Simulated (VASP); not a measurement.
Data:

```yaml
crystal:
  lattice:
    - [0.00000, 2.75449, 2.75449]
    - [2.75449, 0.00000, 2.75449]
    - [2.75449, 2.75449, 0.00000]
  atoms:
    - { symbol: Gd, position: [0.00000, 0.00000, 0.00000] }
    - { symbol: S, position: [0.50000, 0.50000, 0.50000] }
```

Level of theory: PBEsol GGA, VASP's PBE PAW potentials (set 64) (plane waves; VASP 6.6.1). Run with 480 eV cut-off, 10×10×10 Γ-centred mesh, first-order Methfessel-Paxton smearing of 0.10 eV, potentials Gd_3 S.

The 4f electrons are frozen in the core of the lanthanide potential, so 4f levels, which can set the real gap, and their magnetism are missing.

Each row applies one change to this cell, which was relaxed at other settings and keeps the small stress of the first row; at a fixed cut-off the stress holds a Pulay part, so it need not integrate to ΔE exactly. Stress is in GPa, positive when the cell is compressed.

```
change                                    ΔE (meV/atom)    σxx    σyy    σzz  largest shear component, with its sign (GPa)
----------------------------------------  -------------  -----  -----  -----  --------------------------------------------
none                                                0.0  -0.03  -0.03  -0.03                                          0.00
uniaxial strain of -4.0 % along x                  31.1  13.37   1.12   1.12                                          0.00
biaxial strain of +3.0 % in the yz plane            ___    ___    ___    ___                                           ___
biaxial strain of -1.5 % in the xy plane            ___    ___    ___    ___                                           ___
isotropic strain of +0.5 %                          1.5  -1.56  -1.56  -1.56                                          0.00
biaxial strain of -4.0 % in the xz plane           70.0  15.22   2.04  15.22                                          0.00
```

**Question.** Some entries are withheld; supply them.

**Answer.** 
- biaxial strain of +3.0 % in the yz plane, ΔE (meV/atom): 29.3
- biaxial strain of +3.0 % in the yz plane, σxx: -1.80
- biaxial strain of +3.0 % in the yz plane, σyy: -7.05
- biaxial strain of +3.0 % in the yz plane, σzz: -7.05
- biaxial strain of +3.0 % in the yz plane, largest shear component, with its sign (GPa): 0.00
- biaxial strain of -1.5 % in the xy plane, ΔE (meV/atom): 8.7
- biaxial strain of -1.5 % in the xy plane, σxx: 4.65
- biaxial strain of -1.5 % in the xy plane, σyy: 4.65
- biaxial strain of -1.5 % in the xy plane, σzz: 1.00
- biaxial strain of -1.5 % in the xy plane, largest shear component, with its sign (GPa): 0.00

Failed runs are left out, and for metals the shear rows, which the mesh's noise covers.

The structure comes from a computed database's GdS entry (Fm-3m); how it stands against other phases isn't given here. The electron count is odd and the run is not spin-polarised, which forces a metal.
